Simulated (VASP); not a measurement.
Wanted: the native input for a VASP 6.6.1 run.

```
Task                   : relaxation of cell and atoms
Functional             : PBE
Potentials or basis    : VASP PAW PBE potentials, release 64 (Cd, Cu, O)
Cutoff                 : 520 eV
k mesh                 : 4 × 4 × 3
Occupations            : gaussian, width 0.15 eV
Spin                   : no spin polarisation
Further INCAR settings : PREC = Normal; ALGO = Fast; EDIFF = 0.0001; IBRION = 2; EDIFFG = -0.08; NSW = 24; ISIF = 3
```

The structure of Cd2CuO3 lies in POSCAR:

```
Cd2CuO3
1.0
    3.5716134400      0.0000000000      0.0000000000
    0.0000000000      3.5716134400      0.0000000000
    0.0000000000      0.0000000000      5.9411503500
Cd Cu O
2 1 3
Direct
    0.5000000000      0.0000000000      0.2671410100
    0.0000000000      0.5000000000      0.7328589900
    0.5000000000      0.5000000000      0.0000000000
    0.0000000000      0.0000000000      0.0000000000
    0.5000000000      0.0000000000      0.6756250300
    0.0000000000      0.5000000000      0.3243749700
```

The cell was built by a generator and needn't be a form met in nature.

One way to write it, as run:

INCAR

```
PREC     = Normal         # precision mode
ENCUT    = 520            # plane-wave cutoff, eV
EDIFF    = 1E-4           # SCF threshold, eV
ISMEAR   = 0              # smearing method
SIGMA    = 0.15           # smearing width, eV
LREAL    = False          # projectors in reciprocal space
LASPH    = True           # aspherical terms in the spheres
NELM     = 60             # most SCF steps
ALGO     = Fast           # electronic algorithm
ISIF     = 3              # what is computed and relaxed
LWAVE    = False          # write WAVECAR
LCHARG   = False          # write CHGCAR
GGA      = PE             # functional
IBRION   = 2              # ionic algorithm
NSW      = 24             # ionic steps
EDIFFG   = -0.08          # ionic threshold
```

KPOINTS

```
Automatic mesh
0
Gamma
  4 4 3
```

Potentials or basis: VASP PAW PBE potentials, release 64 (Cd, Cu, O).

The run is started by

```console
$ cat potpaw_PBE.64/Cd/POTCAR potpaw_PBE.64/Cu/POTCAR potpaw_PBE.64/O/POTCAR > POTCAR
$ mpirun -np 1 vasp_std > vasp.out
```

It gave:

```json
{"Relaxed volume": "12.29 Å³/atom", "Relaxed cell": "a = 3.146 Å, b = 3.146 Å, c = 7.450 Å, α = 90.00°, β = 90.00°, γ = 90.00°", "Space group after relaxing (to 0.05 Å)": "P-4m2 (No. 115)", "Energy gained by relaxing": "478.2 meV/atom", "Ionic steps": "16", "Pressure after relaxing": "-0.3 GPa", "Largest force after relaxing": "0.071 eV/Å", "Band gap on the k mesh": "none (metal or under the smearing width)"}
```

Caveat: the k mesh is coarse (spacing up to 0.44 Å⁻¹), so the values aren't converged; an odd number of electrons without spin polarisation forces a metal; a magnetic or distorted state may lie lower; the run has no spin polarisation; semilocal functionals often make such compounds metallic where correlation or magnetic order opens a gap, which also shifts bond lengths; the relaxation stopped at a loose force limit of 0.08 eV/Å, so its end isn't a converged minimum.

Run time: 3.5 min on 1 thread of Intel(R) Xeon(R) Platinum 8259CL CPU @ 2.50GHz (Skylake/Cascade Lake), on a shared host, peak memory 0.16 GiB.
